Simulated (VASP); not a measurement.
VASP runs on Re (hcp) share one base input (LDA (Ceperley-Alder, Perdew-Zunger), plane waves, VASP's LDA PAW potentials (set 64)) and change the settings named in each case.

File POSCAR:
```
Re
1
    1.3800000000    -2.3902300000     0.0000000000
    1.3800000000     2.3902300000     0.0000000000
    0.0000000000     0.0000000000     4.4600000000
Re
2
Direct
  0.3333330000   0.6666670000   0.2500000000
  0.6666670000   0.3333330000   0.7500000000
```

INCAR:
```
ALGO=Normal
EDIFF=1E-7
ENCUT=550
ISIF=2
ISMEAR=1
LASPH=.True.
LCHARG=.False.
LMAXMIX=6
LREAL=.False.
LWAVE=.False.
NELM=100
PREC=Accurate
SIGMA=0.1
SYSTEM=Re
```

KPOINTS:
```
K-points
0
gamma
 13 13 7
```

POTCAR, in this order: Re (LDA.64 set). Program: vasp_std.

| change | E (eV/atom) | P (GPa) | −TS (eV) | electronic steps |
|---|---|---|---|---|
| base run | -13.7565 | -8.96 | -0.0006 | 12 |
| NBANDS = 8, NEDOS = 601 | [?] | [?] | [?] | [?] |
| NBANDS = 9, NEDOS = 601 | -13.7565 | -8.96 | -0.0006 | 60 |
| NBANDS = 11, NEDOS = 601 | -13.7565 | -8.96 | -0.0006 | 12 |
| NBANDS = 15, NEDOS = 601 | -13.7565 | -8.96 | -0.0006 | 12 |
| NBANDS = 23, NEDOS = 601 | -13.7565 | -8.96 | -0.0006 | 12 |
| NBANDS = 39, NEDOS = 601 | -13.7565 | -8.96 | -0.0006 | 12 |
| NBANDS = 71, NEDOS = 601 | -13.7565 | -8.96 | -0.0006 | 12 |
| NBANDS = 135, NEDOS = 601 | -13.7565 | -8.96 | -0.0006 | 12 |

Question: What belongs in the gaps?

Answer: 
- NBANDS = 8, NEDOS = 601, E (eV/atom): -13.7553
- NBANDS = 8, NEDOS = 601, P (GPa): -8.88
- NBANDS = 8, NEDOS = 601, −TS (eV): -0.0004
- NBANDS = 8, NEDOS = 601, electronic steps: 22

Eight bands are too few for this metal: some partly occupied states are left out, so the energy lies above the value shared by all runs with 9 or more bands. Unless said otherwise, spin-orbit coupling is left out, though it shifts the bands of the heavy elements here.

The compound is Re in the hcp structure. The cell was not relaxed at this level.
